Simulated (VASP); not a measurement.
Crystal: Zn4Te3O.

```
Zn Te O
1.0
     4.71287    0.00000    0.00000
     0.00000    4.71287    0.00000
     0.00000    0.00000    8.89581
Zn Te O
4 3 1
Direct
  0.00000 0.50000 0.31879
  0.50000 0.00000 0.31879
  0.00000 0.50000 0.68121
  0.50000 0.00000 0.68121
  0.00000 0.00000 0.50000
  0.50000 0.50000 0.14723
  0.50000 0.50000 0.85277
  0.00000 0.00000 0.00000
```

The cell was built by a generator and needn't be a form met in nature.

```yaml
Program: VASP 6.6.1
Task: relaxation of cell and atoms
Functional: PBE
Potentials_or_basis: VASP PAW PBE potentials, release 64 (Zn, Te, O)
Cutoff: 520 eV
k_mesh: 3 × 3 × 2
Occupations: gaussian, width 0.15 eV
Spin: no spin polarisation
```

At the start: pressure 0.2 GPa; volume 24.70 Å³/atom.

Problem. How do energy, volume and symmetry change on relaxing?

Solution. Over 9 steps the energy falls by 127.1 meV/atom and the volume is 25.34 Å³/atom (+2.6 %); space group P4/mmm (No. 123, to 0.05 Å).

Step by step:
```tsv
step	energy change (eV)	largest force (eV/Å)	pressure (GPa)	volume (Å³)
1	0.0000	3.9649	0.23	197.59
2	-0.9270	0.8125	-0.18	198.46
3	-0.9788	0.3537	0.48	198.63
4	-0.9493	0.5139	1.35	198.94
5	-0.9885	0.0601	0.62	198.74
6	-1.0004	0.1469	-0.22	201.72
7	-1.0006	0.1455	0.07	201.80
8	-1.0053	0.1142	0.11	202.04
9	-1.0171	0.0449	0.06	202.73
```

Final structure:
```
Zn Te O
1.0
     4.70450    0.00000    0.00000
     0.00000    4.70450    0.00000
     0.00000    0.00000    9.15996
Zn Te O
4 3 1
Direct
  0.00000 0.50000 0.31610
  0.50000 0.00000 0.31610
  0.00000 0.50000 0.68390
  0.50000 0.00000 0.68390
  0.00000 0.00000 0.50000
  0.50000 0.50000 0.18048
  0.50000 0.50000 0.81952
  0.00000 0.00000 0.00000
```

Caveat: the k mesh is coarse (spacing up to 0.44 Å⁻¹), so the values aren't converged; the relaxation stopped at a loose force limit of 0.08 eV/Å, so its end isn't a converged minimum.

The PBE cell relaxation behind this (8 atoms in its input) took 2.6 min on one MPI rank of Intel Xeon Platinum 8488C (Sapphire Rapids). The command was `mpirun -np 1 vasp_std > vasp.out`. The host was shared, so the time is rough.
